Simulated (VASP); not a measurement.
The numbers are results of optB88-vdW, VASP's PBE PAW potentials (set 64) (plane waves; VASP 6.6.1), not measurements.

A VASP calculation is set up with these files.

KPOINTS:
```
Automatic mesh
0
Gamma
8 8 8
0 0 0
```

**INCAR**
```
ISIF = 2   # forces and stress, cell fixed
SIGMA = 0.1   # width (eV)
ENCUT = 520
LUSE_VDW = .True.
LWAVE = .False.
PARAM2 = 0.22
ISMEAR = 1   # Methfessel-Paxton
LREAL = .False.   # projection in real space or not
PARAM1 = 0.1833333333
SYSTEM = Mg2Sn
GGA = BO
LCHARG = .False.
AGGAC = 0.0
NELM = 100   # most electronic steps
LASPH = .True.   # aspherical one-centre terms
LMAXMIX = 4
EDIFF = 1E-7
ALGO = Normal   # blocked Davidson
PREC = Accurate
```

POSCAR:
```
Mg2Sn
1
    0.0000000000     3.3521367095     3.3521367095
    3.3521367095     0.0000000000     3.3521367095
    3.3521367095     3.3521367095     0.0000000000
Mg Sn
2 1
Direct
  0.2500000000   0.2500000000   0.2500000000
  0.7500000000   0.7500000000   0.7500000000
  1.0000000000   0.0000000000   1.0000000000
```

POTCAR, in this order: Mg Sn_d (PBE.64 set). Program: vasp_std.

The resulting files:

File OUTCAR:
```
 ion  position               nearest neighbor table
   1  0.250  0.250  0.250-   3 2.90   3 2.90   3 2.90   3 2.90   2 3.35   2 3.35   2 3.35   2 3.35
                             2 3.35   2 3.35
   2  0.750  0.750  0.750-   3 2.90   3 2.90   3 2.90   3 2.90   1 3.35   1 3.35   1 3.35   1 3.35
                             1 3.35   1 3.35
   3  0.000  0.000  0.000-   2 2.90   2 2.90   2 2.90   1 2.90   2 2.90   1 2.90   1 2.90   1 2.90
  LATTYP: Found a face centered cubic cell.
 ALAT       =     6.7042734190
 Subroutine PRICEL returns:
 Original cell was already a primitive cell.
 Subroutine GETGRP returns: Found 48 space group operations
The static configuration has the point symmetry O_h .
The dynamic configuration has the point symmetry O_h .
 Subroutine INISYM returns: Found 48 space group operations
 Subroutine IBZKPT returns following result:
 Found     29 irreducible k-points:

 Following reciprocal coordinates:
            Coordinates               Weight
  0.000000  0.000000  0.000000      1.000000
  0.125000  0.000000  0.000000      8.000000
  0.250000  0.000000  0.000000      8.000000
  0.375000  0.000000  0.000000      8.000000
  0.500000  0.000000  0.000000      4.000000
  0.125000  0.125000  0.000000      6.000000
  0.250000  0.125000  0.000000     24.000000
  0.375000  0.125000  0.000000     24.000000
  0.500000  0.125000  0.000000     24.000000
 -0.375000  0.125000  0.000000     24.000000
 -0.250000  0.125000  0.000000     24.000000
 -0.125000  0.125000  0.000000     12.000000
  0.250000  0.250000  0.000000      6.000000
  0.375000  0.250000  0.000000     24.000000
  0.500000  0.250000  0.000000     24.000000
 -0.375000  0.250000  0.000000     24.000000
 -0.250000  0.250000  0.000000     12.000000
  0.375000  0.375000  0.000000      6.000000
  0.500000  0.375000  0.000000     24.000000
 -0.375000  0.375000  0.000000     12.000000
  0.500000  0.500000  0.000000      3.000000
  0.375000  0.250000  0.125000     24.000000
  0.500000  0.250000  0.125000     48.000000
 -0.375000  0.250000  0.125000     24.000000
  0.500000  0.375000  0.125000     24.000000
 -0.375000  0.375000  0.125000     48.000000
 -0.250000  0.375000  0.125000     24.000000
 -0.375000  0.500000  0.125000     12.000000
 -0.250000  0.500000  0.250000      6.000000
   k-points           NKPTS =     29   k-points in BZ     NKDIM =     29   number of bands    NBANDS=     13
   number of dos      NEDOS =    301   number of ions     NIONS =      3
   total plane-waves  NPLWV =  46656
   dimension x,y,z NGX =    36 NGY =   36 NGZ =   36
   dimension x,y,z NGXF=    72 NGYF=   72 NGZF=   72
   ions per type =               2   1
   PREC   = accura    normal or accurate (medium, high low for compatibility)
   ISTART =      0    job   : 0-new  1-cont  2-samecut
   ICHARG =      2    charge: 1-file 2-atom 10-const
   ISPIN  =      1    spin polarized calculation?
   LNONCOLLINEAR =      F non collinear calculations
   LSORBIT =      F    spin-orbit coupling
   INIWAV =      1    electr: 0-lowe 1-rand  2-diag
   ENCUT  =  520.0 eV  38.22 Ry    6.18 a.u.   8.81  8.81  8.81*2*pi/ulx,y,z
   NELM   =    100;   NELMIN=  2; NELMDL= -5     # of ELM steps
   EDIFF  = 0.1E-06   stopping-criterion for ELM
   LREAL  =      F    real-space projection
   NLSPLINE    = F    spline interpolate recip. space projectors
   LMAXMIX     =    4 max onsite mixed and CHGCAR
   VOSKOWN=      0    Vosko Wilk Nusair interpolation
   EDIFFG = 0.1E-05   stopping-criterion for IOM
   NSW    =      0    number of steps for IOM
   NBLOCK =      1;   KBLOCK =      1    inner block; outer block
   IBRION =     -1    ionic relax: 0-MD 1-quasi-New 2-CG
   NFREE  =      0    steps in history (QN), initial steepest desc. (CG)
   ISIF   =      2    stress and relaxation
   ISYM   =      2    0-nonsym 1-usesym 2-fastsym
...
```

**OSZICAR**
```
       N       E                     dE             d eps       ncg     rms          rms(c)
DAV:   1     0.952577250952E+02    0.95258E+02   -0.86646E+03   759   0.145E+03
DAV:   2     0.547950108938E+01   -0.89778E+02   -0.87852E+02   789   0.315E+02
DAV:   3    -0.131587284197E+01   -0.67954E+01   -0.66219E+01   962   0.841E+01
DAV:   4    -0.149597883207E+01   -0.18011E+00   -0.18005E+00   882   0.148E+01
DAV:   5    -0.150362946823E+01   -0.76506E-02   -0.76505E-02  1052   0.282E+00    0.328E+00
DAV:   6    -0.123747973239E+01    0.26615E+00   -0.35690E-01   919   0.299E+00    0.183E+00
DAV:   7    -0.118117796139E+01    0.56302E-01   -0.26648E-01   924   0.335E+00    0.492E-01
DAV:   8    -0.118496790975E+01   -0.37899E-02   -0.16839E-02   918   0.184E+00    0.189E-01
DAV:   9    -0.118549072363E+01   -0.52281E-03   -0.14653E-03   909   0.514E-01    0.265E-02
DAV:  10    -0.118549413518E+01   -0.34115E-05   -0.96677E-05   904   0.690E-02    0.927E-03
DAV:  11    -0.118550087997E+01   -0.67448E-05   -0.19297E-05   829   0.452E-02    0.539E-03
DAV:  12    -0.118550098617E+01   -0.10619E-06   -0.63142E-07   979   0.116E-02    0.322E-03
DAV:  13    -0.118550117899E+01   -0.19283E-06   -0.26910E-07   723   0.729E-03    0.155E-04
DAV:  14    -0.118550117389E+01    0.51029E-08   -0.11649E-08   467   0.109E-03
   1 F= -.11855012E+01 E0= -.11856664E+01  d E =0.495539E-03
```

File OUTCAR:
```
------------------------ aborting loop because EDIFF is reached ----------------------------------------
  FORCE on cell =-STRESS in cart. coord.  units (eV):
  Direction    XX          YY          ZZ          XY          YZ          ZX
  --------------------------------------------------------------------------------------
  Total        0.6281594      0.6281594      0.6281594     -0.0000000      0.0000000      0.0000000
  in kB       13.3593482     13.3593482     13.3593482     -0.0000000      0.0000000      0.0000000
  external PRESSURE =      13.3593482 kB  Pullay stress =       0.0000000 kB
  volume of cell :       75.33
      direct lattice vectors                 reciprocal lattice vectors
     0.000000000  3.352136709  3.352136709    -0.149158594  0.149158594  0.149158594
     3.352136709  0.000000000  3.352136709     0.149158594 -0.149158594  0.149158594
     3.352136709  3.352136709  0.000000000     0.149158594  0.149158594 -0.149158594
  FREE ENERGIE OF THE ION-ELECTRON SYSTEM (eV)
  ---------------------------------------------------
  free  energy   TOTEN  =        -1.1855011739 eV

  energy  without entropy=       -1.1859967125  energy(sigma->0) =       -1.18566635
```
(Selected blocks of OUTCAR.)

The compound is Mg2Sn in the antifluorite structure. This cell is one point of a volume scan, at 0.97 of the reference volume.
